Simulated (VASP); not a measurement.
```xyz
6
Lattice="4.9921 0.0000 0.0000 0.0000 4.9921 0.0000 0.0000 0.0000 4.9921" Properties=species:S:1:pos:R:3 pbc="T T T"
Ag     3.7440     1.2480     3.7440
Ag     1.2480     3.7440     3.7440
Ag     3.7440     3.7440     1.2480
Ag     1.2480     1.2480     1.2480
O      0.0000     0.0000     0.0000
O      2.4960     2.4960     2.4960
```

The numbers are results of RPBE GGA, VASP's PBE PAW potentials (set 64) (plane waves; VASP), not measurements. Settings: 520 eV cut-off, 6×6×6 Γ-centred mesh, first-order Methfessel-Paxton smearing of 0.10 eV, potentials Ag O.

### Question
Give the stress tensor in GPa (positive for a compressed cell).

### Answer

```
-2.81   0.00   0.00
 0.00  -2.81   0.00
 0.00   0.00  -2.81
```
The pressure is its mean diagonal, -2.81 GPa.

The compound is Ag2O in the cuprite structure. This cell is one point of a volume scan, at 1.06 of the reference volume.
